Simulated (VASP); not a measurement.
Level of theory: PBE GGA, VASP's PBE PAW potentials (set 64) (plane waves; VASP).

The input files of a VASP run:

**KPOINTS**
```
Automatic mesh
0
G
 8 8 8
```

**INCAR**
```
SYSTEM = GaP
PREC = Accurate
ENCUT = 400
EDIFF = 1E-8
NELM = 100
ALGO = Normal
LREAL = .FALSE.
LASPH = .TRUE.
ISMEAR = 0
SIGMA = 0.01
GGA = PE
LMAXMIX = 4
LWAVE = .FALSE.
LCHARG = .FALSE.
LEPSILON = .TRUE.
```

File POSCAR:
```
GaP
5.5009960
  0.0000000000   0.5000000234   0.5000000234
  0.5000000234   0.0000000000   0.5000000234
  0.5000000234   0.5000000234   0.0000000000
Ga P
1 1
Cartesian
  0.0000000000   0.0000000000   0.0000000000
  0.2500000117   0.2500000117   0.2500000117
```

POTCAR, in this order: Ga_d P (PBE.64 set). Program: vasp_std.

The resulting files:

**OUTCAR**
```


 HEAD OF MICROSCOPIC STATIC DIELECTRIC TENSOR (INDEPENDENT PARTICLE, excluding Hartree and local field effects)
 ------------------------------------------------------
          12.087476     0.000000     0.000000
           0.000000    12.087476    -0.000000
          -0.000000    -0.000000    12.087476
 ------------------------------------------------------

 MACROSCOPIC STATIC DIELECTRIC TENSOR (including local field effects in DFT)
 ------------------------------------------------------
          11.566542     0.000000    -0.000000
          -0.000000    11.566542     0.000000
          -0.000000     0.000000    11.566542
 ------------------------------------------------------

 PIEZOELECTRIC TENSOR (including local field effects)  for field in x, y, z        (e  Angst)
          XX          YY          ZZ          XY          YZ          ZX
  --------------------------------------------------------------------------------
  x    -0.00000    -0.00000     0.00000     0.00000    -2.15378     0.00000
  y    -0.00000     0.00000     0.00000    -0.00000     0.00000    -2.15378
  z    -0.00000     0.00000     0.00000    -2.15378    -0.00000     0.00000

 PIEZOELECTRIC TENSOR (including local field effects)  for field in x, y, z        (C/m^2)
          XX          YY          ZZ          XY          YZ          ZX
  --------------------------------------------------------------------------------
  x    -0.00000    -0.00000     0.00000     0.00000    -0.82918     0.00000
  y    -0.00000     0.00000     0.00000    -0.00000     0.00000    -0.82918
  z    -0.00000     0.00000     0.00000    -0.82918    -0.00000     0.00000

 BORN EFFECTIVE CHARGES (including local field effects) (in |e|, cummulative output)
 ---------------------------------------------------------------------------------
 ion    1
    1     2.26894     0.00000     0.00000
    2     0.00000     2.26894     0.00000
    3    -0.00000    -0.00000     2.26894
 ion    2
    1    -2.26894     0.00000     0.00000
    2     0.00000    -2.26894     0.00000
    3     0.00000     0.00000    -2.26894
```
(Selected blocks of OUTCAR.)

The dielectric response may not be converged in the k-mesh; for small gaps it tends to come out too large.

The compound is GaP in the zinc blende structure. It was relaxed first.
